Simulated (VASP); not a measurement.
**What goes wrong when CoSi2 is relaxed with a bad input**

Aim: see how common mistakes in a VASP relaxation show up, on CoSi2. The starting structure is a measured crystal structure from the Crystallography Open Database. The first relaxation on each setting starts from this cell expanded by 3 % in volume.

Program: VASP 6.6.1. Level of theory: Kohn-Sham DFT with plane waves and PAW; PBEsol. Results are calculated unless marked as measured.

### 1. The structure

It takes space group Fm-3m (No. 225, cubic). The conventional cell has a = 5.365 Å, b = 5.365 Å, c = 5.365 Å, α = 90.00°, β = 90.00°, γ = 90.00°. Nearest to Co lie 8 Si at 2.32 Å. Nearest to Si lie 4 Co at 2.32 Å. Farther neighbours are not listed.

Coordinates:

```
Co Si
1.0
     0.00000    2.68250    2.68250
     2.68250    0.00000    2.68250
     2.68250    2.68250    0.00000
Co Si
1 2
Direct
  0.00000 0.00000 0.00000
  0.75000 0.75000 0.75000
  0.25000 0.25000 0.25000
```

### 2. Reference relaxation

This run starts from the cell of an earlier relaxation, which isn't shown; the restart sets up the plane waves anew.

Input file INCAR:

```
SYSTEM = CoSi2
PREC = Accurate
ENCUT = 450
EDIFF = 1E-06
NELM = 100
ISMEAR = 0
SIGMA = 0.05
LREAL = .FALSE.
ALGO = Normal
GGA = PS
NBANDS = 16
ISPIN = 2
MAGMOM = 0 0 0
LASPH = .TRUE.
LMAXMIX = 4
LORBIT = 11
LWAVE = .FALSE.
LCHARG = .FALSE.
KPAR = 8
IBRION = 2
NSW = 50
ISIF = 3
EDIFFG = -0.006
```

Input file POSCAR:

```
CoSi2
1.0
    0.0000000000      2.6561501424      2.6561501424
    2.6561501424      0.0000000000      2.6561501424
    2.6561501424      2.6561501424      0.0000000000
Co Si
1 2
Direct
    0.0000000000      0.0000000000      0.0000000000
    0.7500000000      0.7500000000      0.7500000000
    0.2500000000      0.2500000000      0.2500000000
```

Input file KPOINTS:

```
Automatic mesh
0
Gamma
12 12 12
0 0 0
```

Potentials, in the order of the species: Co and Si (PBE family, release 64).

Launch:

```console
$ mpirun -np 8 vasp_std
```

The log of the run:

```text
[banner, memory and clock lines left out]
running    8 mpi-ranks, on    1 nodes
 distrk:  each k-point on    1 cores,    8 groups
 distr:  one band on    1 cores,    1 groups

 POSCAR found type information on POSCAR CoSi
 POSCAR found :  2 types and       3 ions
|                                                                             |
|           W    W    AA    RRRRR   N    N  II  N    N   GGGG   !!!           |
|           W    W   A  A   R    R  NN   N  II  NN   N  G    G  !!!           |
|           W    W  A    A  R    R  N N  N  II  N N  N  G       !!!           |
|           W WW W  AAAAAA  RRRRR   N  N N  II  N  N N  G  GGG   !            |
|           WW  WW  A    A  R   R   N   NN  II  N   NN  G    G                |
|           W    W  A    A  R    R  N    N  II  N    N   GGGG   !!!           |
|                                                                             |
|     For optimal performance we recommend to set                             |
|       NCORE = 2 up to number-of-cores-per-socket                            |
|     NCORE specifies how many cores store one orbital (NPAR=cpu/NCORE).      |
|     This setting can greatly improve the performance of VASP for DFT.       |
|     The default, NCORE=1 might be grossly inefficient on modern             |
|     multi-core architectures or massively parallel machines. Do your        |
|     Unfortunately you need to use the default for GW and RPA                |
|     calculations (for HF NCORE is supported but not extensively tested      |
|     yet).                                                                   |
|                                                                             |

|                                                                             |
|               ----> ADVICE to this user running VASP <----                  |
|                                                                             |
|     You enforced a specific xc type in the INCAR file but a different       |
|     [... a line on the potential file left out ...]
|     I HOPE YOU KNOW WHAT YOU ARE DOING!                                     |
|                                                                             |

 LDA part: xc-table for (Slater+PW92), standard interpolation
 POSCAR, INCAR and KPOINTS ok, starting setup
 FFT: planning ... GRIDC
 FFT: planning ... GRID_SOFT
 FFT: planning ... GRID
 WAVECAR not read
 entering main loop
       N       E                     dE             d eps       ncg     rms          rms(c)
DAV:   1     0.532350198412E+02    0.53235E+02   -0.62024E+03  4664   0.905E+02
DAV:   2    -0.197848784919E+02   -0.73020E+02   -0.64693E+02  5128   0.189E+02
DAV:   3    -0.225668677048E+02   -0.27820E+01   -0.27346E+01  6104   0.413E+01
DAV:   4    -0.226142919621E+02   -0.47424E-01   -0.47404E-01  5488   0.525E+00
DAV:   5    -0.226157467084E+02   -0.14547E-02   -0.14547E-02  6080   0.946E-01    0.155E+01
DAV:   6    -0.262432466846E+02   -0.36275E+01   -0.26174E+01  4896   0.107E+02    0.178E+01
DAV:   7    -0.210355113654E+02    0.52077E+01   -0.11789E+01  5808   0.830E+01    0.343E+00
DAV:   8    -0.210216928806E+02    0.13818E-01   -0.77260E-01  5536   0.560E+00    0.193E+00
DAV:   9    -0.209845006133E+02    0.37192E-01   -0.87630E-02  5488   0.552E+00    0.497E-01
DAV:  10    -0.209841563761E+02    0.34424E-03   -0.63989E-03  6512   0.123E+00    0.126E-01
DAV:  11    -0.209839957189E+02    0.16066E-03   -0.72299E-04  6280   0.479E-01    0.401E-02
DAV:  12    -0.209840081399E+02   -0.12421E-04   -0.42591E-05  5328   0.456E-02    0.150E-02
DAV:  13    -0.209840062293E+02    0.19106E-05   -0.36667E-06  6128   0.310E-02    0.662E-03
DAV:  14    -0.209840062775E+02   -0.48178E-07   -0.43660E-07  2664   0.656E-03
   1 F= -.20984006E+02 E0= -.20983375E+02  d E =-.209840E+02  mag=     0.0000
 curvature:   0.00 expect dE= 0.000E+00 dE for cont linesearch  0.000E+00
 trial: gam= 0.00000 g(F)=  0.703E-45 g(S)=  0.521E-06 ort = 0.000E+00 (trialstep = 0.100E+01)
 search vector abs. value=  0.521E-06
 reached required accuracy - stopping structural energy minimisation
```

Wall time 8.8 s (8 MPI ranks of AMD EPYC 9R45, shared host); peak memory 1.5 GiB; 66 s of CPU time.

Lines that name or quote the potential files are left out of all logs, and their timing lines are given in words.

From OUTCAR (step 2):

```text
ion  position               nearest neighbor table
   1  0.000  0.000  0.000-   2 2.30   3 2.30   2 2.30   2 2.30   2 2.30   3 2.30   3 2.30   3 2.30

  LATTYP: Found a face centered cubic cell.
 ALAT       =     5.3123002848

 Subroutine GETGRP returns: Found 48 space group operations
 (whereof 48 operations were pure point group operations)

The static configuration has the point symmetry O_h .

 Found     72 irreducible k-points:

   k-points           NKPTS =     72   k-points in BZ     NKDIM =     72   number of bands    NBANDS=     16

   dimension x,y,z NGX =    28 NGY =   28 NGZ =   28
   dimension x,y,z NGXF=    56 NGYF=   56 NGZF=   56

   ENCUT  =  450.0 eV  33.07 Ry    5.75 a.u.   6.50  6.50  6.50*2*pi/ulx,y,z

   NELECT =      17.0000    total number of electrons

 k-points in reciprocal lattice and weights: Automatic mesh
   0.00000000  0.00000000  0.00000000       0.001
   0.08333333  0.00000000  0.00000000       0.005
   0.16666667  0.00000000  0.00000000       0.005
   0.25000000  0.00000000  0.00000000       0.005
   0.33333333  0.00000000  0.00000000       0.005
   0.41666667  0.00000000  0.00000000       0.005
   0.50000000  0.00000000  0.00000000       0.002
   0.08333333  0.08333333  0.00000000       0.003
   0.16666667  0.08333333  0.00000000       0.014
[...]
-0.33333333  0.50000000  0.16666667       0.007
  -0.25000000  0.50000000  0.25000000       0.003

 average (electrostatic) potential at core
       1 -77.7806       2 -78.8361       3 -78.8361

 E-fermi :  10.3158

 spin component 1
 k-point     1 :       0.0000    0.0000    0.0000
  band No.  band energies     occupation
    ...
      2       6.1378      1.00000
      3       6.1378      1.00000
      4       6.1378      1.00000
      5       8.3421      1.00000
      6       8.3421      1.00000
      7      11.3655      0.00000
      8      13.7644      0.00000
      9      13.7644      0.00000
     10      13.7644      0.00000
     11      13.8570      0.00000
    ...

 k-point     2 :       0.0833    0.0000    0.0000
  band No.  band energies     occupation
    ...
      2       5.8863      1.00000
      3       6.1762      1.00000
      4       6.1762      1.00000
      5       8.3091      1.00000
      6       8.3091      1.00000
      7      11.3914      0.00000
      8      12.3962      0.00000
      9      13.0495      0.00000
     10      13.0495      0.00000
     11      14.6121      0.00000
    ...

 k-point     3 :       0.1667    0.0000    0.0000
  band No.  band energies     occupation
    ...
      2       5.2068      1.00000
      3       6.2812      1.00000
      4       6.2812      1.00000
      5       8.2372      1.00000
      6       8.2372      1.00000
      7      10.5092      0.00000
      8      12.3097      0.00000
      9      12.3097      0.00000
     10      12.3239      0.00000
     11      14.7728      0.00000
    ...

 k-point     4 :       0.2500    0.0000    0.0000
  band No.  band energies     occupation
    ...
      3       6.4207      1.00000
      4       6.4207      1.00000
      5       8.1965      1.00000
      6       8.1965      1.00000
      7       9.4276      1.00000
      8      11.5494      0.00000
      9      11.5494      0.00000
     10      12.7753      0.00000
     11      14.3362      0.00000
     12      14.3362      0.00000
    ...

 k-point     5 :       0.3333    0.0000    0.0000
  band No.  band energies     occupation
    ...
      3       6.5430      1.00000
      4       6.5430      1.00000
      5       8.2690      1.00000
      6       8.2690      1.00000
      7       8.6619      1.00000
      8      10.8002      0.00000
      9      10.8002      0.00000
     10      13.0454      0.00000
     11      14.0354      0.00000
     12      14.0354      0.00000
    ...

 k-point     6 :       0.4167    0.0000    0.0000
  band No.  band energies     occupation
    ...
      5       8.2237      1.00000
      6       8.4745      1.00000
      7       8.4745      1.00000
      8      10.1592      1.00000
      9      10.1592      1.00000
     10      13.0823      0.00000
     11      13.8767      0.00000
     12      13.8767      0.00000
     13      14.8661      0.00000
     14      19.8366      0.00000
    ...

  Total        0.0032850      0.0032850      0.0032850      0.0000000      0.0000000     -0.0000000
  in kB        0.1404292      0.1404292      0.1404292      0.0000000      0.0000000     -0.0000000
  external PRESSURE =       0.1404292 kB  Pullay stress =       0.0000000 kB

  energy-cutoff  :      450.00
  volume of cell :       37.48
      direct lattice vectors                 reciprocal lattice vectors
     0.000000000  2.656150142  2.656150142    -0.188242371  0.188242371  0.188242371
     2.656150142  0.000000000  2.656150142     0.188242371 -0.188242371  0.188242371
     2.656150142  2.656150142  0.000000000     0.188242371  0.188242371 -0.188242371

 POSITION                                       TOTAL-FORCE (eV/Angst)
 -----------------------------------------------------------------------------------
      0.00000      0.00000      0.00000        -0.000000     -0.000000     -0.000000
      3.98423      3.98423      3.98423         0.000000     -0.000000      0.000000
      1.32808      1.32808      1.32808        -0.000000      0.000000     -0.000000
 -----------------------------------------------------------------------------------
    total drift:                               -0.000000     -0.000000      0.000000

  FREE ENERGIE OF THE ION-ELECTRON SYSTEM (eV)
  ---------------------------------------------------
  free  energy   TOTEN  =       -20.9840062775 eV

  energy  without entropy=      -20.9827438647  energy(sigma->0) =      -20.98337507

 reached required accuracy - stopping structural energy minimisation

 total charge
# of ion       s       p       d       tot
------------------------------------------
    1        0.557   0.751   7.626   8.935
    2        0.717   0.887   0.000   1.603
    3        0.717   0.887   0.000   1.603
--------------------------------------------------
tot          1.990   2.525   7.626  12.142

 magnetization (x)
# of ion       s       p       d       tot
------------------------------------------
    1        0.000  -0.000   0.000   0.000
    2        0.000   0.000   0.000   0.000
    3        0.000   0.000   0.000   0.000
--------------------------------------------------
tot          0.000   0.000   0.000   0.000

[... 1 further part left out ...]
```

This run allows spin, but its moments start at zero, where symmetry between the spins tends to hold them, although Co can carry a moment. Its electron count is odd, so without a moment it is a metal by construction. The PAW data sets were made with PBE, which is usual practice but a small mismatch for other functionals. The run keeps the 48 symmetry operations of its start, so it cannot find a distortion of lower symmetry.

The reference relaxation ends at 12.493 Å³ an atom. Pressures at 0.985 and 1.015 times this volume, from two more relaxations that aren't shown, give a bulk modulus of 195.0 GPa.

### 3. Relaxation with a functional's name that the tag doesn't take

A slip made on purpose: a functional's name that the tag doesn't take. Against step 2 the input has GGA = PBESOL (also changed: NELM).

Changes to INCAR since step 2:

```diff
@@ -4,3 +4,3 @@
 EDIFF = 1E-06
-NELM = 100
+NELM = 60
 ISMEAR = 0
@@ -9,3 +9,3 @@
 ALGO = Normal
-GGA = PS
+GGA = PBESOL
 NBANDS = 16
```

Input file POSCAR:

```
CoSi2
1.0
    0.0000000000      2.7090611333      2.7090611333
    2.7090611333      0.0000000000      2.7090611333
    2.7090611333      2.7090611333      0.0000000000
Co Si
1 2
Direct
    0.0000000000      0.0000000000      0.0000000000
    0.7500000000      0.7500000000      0.7500000000
    0.2500000000      0.2500000000      0.2500000000
```

KPOINTS is that of step 2.

Launch:

```console
$ mpirun -np 8 vasp_std
```

The log of the run:

```text
[banner, memory and clock lines left out]
running    8 mpi-ranks, on    1 nodes
[...]
|                                                                             |
|           W    W    AA    RRRRR   N    N  II  N    N   GGGG   !!!           |
|           W    W   A  A   R    R  NN   N  II  NN   N  G    G  !!!           |
|           W    W  A    A  R    R  N N  N  II  N N  N  G       !!!           |
|           W WW W  AAAAAA  RRRRR   N  N N  II  N  N N  G  GGG   !            |
|           WW  WW  A    A  R   R   N   NN  II  N   NN  G    G                |
|           W    W  A    A  R    R  N    N  II  N    N   GGGG   !!!           |
|                                                                             |
|     For optimal performance we recommend to set                             |
|       NCORE = 2 up to number-of-cores-per-socket                            |
|     NCORE specifies how many cores store one orbital (NPAR=cpu/NCORE).      |
|     This setting can greatly improve the performance of VASP for DFT.       |
[...]
|     calculations (for HF NCORE is supported but not extensively tested      |
|     yet).                                                                   |
|                                                                             |

|                                                                             |
|     EEEEEEE  RRRRRR   RRRRRR   OOOOOOO  RRRRRR      ###     ###     ###     |
|     E        R     R  R     R  O     O  R     R     ###     ###     ###     |
|     E        R     R  R     R  O     O  R     R     ###     ###     ###     |
|     EEEEE    RRRRRR   RRRRRR   O     O  RRRRRR       #       #       #      |
|     E        R   R    R   R    O     O  R   R                               |
|     E        R    R   R    R   O     O  R    R      ###     ###     ###     |
|     EEEEEEE  R     R  R     R  OOOOOOO  R     R     ###     ###     ###     |
|                                                                             |
|     Error: One of the selected functionals does not exist.                  |
|                                                                             |
|       ---->  I REFUSE TO CONTINUE WITH THIS SICK JOB ... BYE!!! <----       |
|                                                                             |

1
1
1
1
1
1
1
1
```

Elapsed: 6.6 s, on 8 MPI ranks.

VASP stopped with this message: “Error: One of the selected functionals does not exist”.

### 4. Relaxation with a loose electronic threshold

A slip made on purpose: a loose electronic threshold. Against step 2 the input has EDIFF = 0.01 (also changed: NELM and NSW).

Changes to INCAR since step 3:

```diff
@@ -3,3 +3,3 @@
 ENCUT = 450
-EDIFF = 1E-06
+EDIFF = 0.01
 NELM = 60
@@ -9,3 +9,3 @@
 ALGO = Normal
-GGA = PBESOL
+GGA = PS
 NBANDS = 16
@@ -20,3 +20,3 @@
 IBRION = 2
-NSW = 50
+NSW = 30
 ISIF = 3
```

POSCAR is that of step 3.

KPOINTS is that of step 3.

Launch:

```console
$ mpirun -np 8 vasp_std
```

The log of the run:

```text
[banner, memory and clock lines left out]
running    8 mpi-ranks, on    1 nodes
[...]
[... a notice as in an earlier step ...]

 [... a notice as in an earlier step ...]

 LDA part: xc-table for (Slater+PW92), standard interpolation
 POSCAR, INCAR and KPOINTS ok, starting setup
[...]
entering main loop
       N       E                     dE             d eps       ncg     rms          rms(c)
DAV:   1     0.534759142550E+02    0.53476E+02   -0.61040E+03  4656   0.895E+02
DAV:   2    -0.196458497855E+02   -0.73122E+02   -0.65129E+02  5136   0.187E+02
DAV:   3    -0.225045166857E+02   -0.28587E+01   -0.28019E+01  6048   0.414E+01
DAV:   4    -0.225518349598E+02   -0.47318E-01   -0.47297E-01  5552   0.525E+00
[...]
DAV:   8    -0.209517203360E+02   -0.24441E-02   -0.94551E-01  5672   0.699E+00    0.203E+00
DAV:   9    -0.209103765845E+02    0.41344E-01   -0.11369E-01  5384   0.593E+00    0.542E-01
DAV:  10    -0.209097263578E+02    0.65023E-03   -0.82684E-03  6408   0.155E+00
   1 F= -.20909726E+02 E0= -.20909004E+02  d E =-.209097E+02  mag=     0.0000
[... from here on, the cycles between the ionic steps are left out ...]
   2 F= -.20475886E+02 E0= -.20475407E+02  d E =0.433840E+00  mag=    -0.0000
   3 F= -.20982869E+02 E0= -.20982251E+02  d E =-.731425E-01  mag=    -0.0000
   4 F= -.20984516E+02 E0= -.20983885E+02  d E =-.747896E-01  mag=     0.0000
   5 F= -.20979208E+02 E0= -.20978559E+02  d E =-.694816E-01  mag=    -0.0000
[...]
reached required accuracy - stopping structural energy minimisation
```

Wall time 25 s (8 MPI ranks); peak memory 1.7 GiB; 3.2 min of CPU time.

Parts of OUTCAR (step 4):

```text
  Total        0.0138743      0.0138743      0.0138743      0.0000000      0.0000000     -0.0000000
  in kB        0.5837012      0.5837012      0.5837012      0.0000000      0.0000000     -0.0000000
  external PRESSURE =       0.5837012 kB  Pullay stress =       0.0000000 kB

 POSITION                                       TOTAL-FORCE (eV/Angst)
 -----------------------------------------------------------------------------------
      0.00000      0.00000      0.00000         0.000000     -0.000000     -0.000000
      4.00551      4.00551      4.00551        -0.000000     -0.000000     -0.000000
      1.33517      1.33517      1.33517         0.000000      0.000000      0.000000
 -----------------------------------------------------------------------------------
    total drift:                               -0.000000     -0.000000      0.000000

  FREE ENERGIE OF THE ION-ELECTRON SYSTEM (eV)
  ---------------------------------------------------
  free  energy   TOTEN  =       -20.9792079828 eV

  energy  without entropy=      -20.9779092766  energy(sigma->0) =      -20.97855863

 magnetization (x)
# of ion       s       p       d       tot
------------------------------------------
    1       -0.000  -0.000  -0.000  -0.000
    2        0.000   0.000   0.000   0.000
    3        0.000   0.000   0.000   0.000
--------------------------------------------------
tot          0.000   0.000  -0.000  -0.000

[... 2 parts as in an earlier step ...]

[... 2 further parts left out ...]
[key lines of the parts left out:]
E-fermi :  10.0898
```

With a loose electronic threshold the cell ends at 12.694 Å³ an atom, +1.61 % from the reference.

[end of part 1 of 2]

[Lines on the potential files, build, host, timing and source positions are cut from VASP's logs without a mark.]

[Logs are printed without paths, hosts, clocks, repeated set-up lines and the standing remarks that a program may print on its own settings, such as how far it seeks lower states.]

[Hosts, paths, dates, database ids (printed as entryN), source tags and the programs' standing remarks are cut or masked in the printed files.]
